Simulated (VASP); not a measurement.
Method: PBE GGA, VASP's PBE PAW potentials (set 64) (plane waves; VASP 6.6.1).

Input for VASP

**KPOINTS**
```
Regular mesh
0
Gamma
4 4 1
0 0 0
```

### INCAR
```
SYSTEM = ZnO(110) slab
PREC = Normal
ENCUT = 450
EDIFF = 1E-6
NELM = 100
ALGO = Normal
LREAL = Auto
LASPH = .TRUE.
ISMEAR = 0
SIGMA = 0.05
GGA = PE
LMAXMIX = 4
LWAVE = .FALSE.
LCHARG = .FALSE.
NELMIN = 4
LDIPOL = .TRUE.
IDIPOL = 3
DIPOL = 0.5 0.5 0.5
LVHAR = .TRUE.
LORBIT = 11
```

File POSCAR:
```
ZnO(110) slab
1
    5.3007135617     0.0000000000     0.0000000000
    0.0000000000     5.6943576614     0.0000000000
    0.0000000000     0.0000000000    25.0366364843
Zn O
12 12
Direct
  0.0245300175   0.8766646053   0.6542429435
  0.5245300175   0.6233353947   0.6542429435
  0.9973053104   0.4107281195   0.6010321027
  0.4973053104   0.0892718805   0.6010321027
  0.9976675825   0.9157855291   0.5315051867
  0.4976675825   0.5842144709   0.5315051867
  0.9976675825   0.4157855291   0.4684948133
  0.4976675825   0.0842144709   0.4684948133
  0.9973053104   0.9107281195   0.3989678973
  0.4973053104   0.5892718805   0.3989678973
  0.0245300175   0.3766646053   0.3457570565
  0.5245300175   0.1233353947   0.3457570565
  0.3736514938   0.9226410060   0.6647075602
  0.8736514938   0.5773589940   0.6647075602
  0.3758897948   0.4195220501   0.5985304552
  0.8758897948   0.0804779499   0.5985304552
  0.3769558011   0.9185148961   0.5337309661
  0.8769558011   0.5814851039   0.5337309661
  0.3769558011   0.4185148961   0.4662690339
  0.8769558011   0.0814851039   0.4662690339
  0.3758897948   0.9195220501   0.4014695448
  0.8758897948   0.5804779499   0.4014695448
  0.3736514938   0.4226410060   0.3352924398
  0.8736514938   0.0773589940   0.3352924398
```

POTCAR, in this order: Zn O (PBE.64 set). Program: vasp_std. Read from the step before: WAVECAR.

Task: What will the output report for the number of irreducible k-points (NKPTS), largest plane-wave count, number of space-group operations, FFT grid (NGX, NGY, NGZ)?

Result: 
```
Property                                        Value
--------------------------------------  -------------
number of irreducible k-points (NKPTS)              9
largest plane-wave count                        16424
number of space-group operations                    4
FFT grid (NGX, NGY, NGZ)                28 × 30 × 140
```

The cell is a thin slab with vacuum, built from ZnO (wurtzite): (110) face.
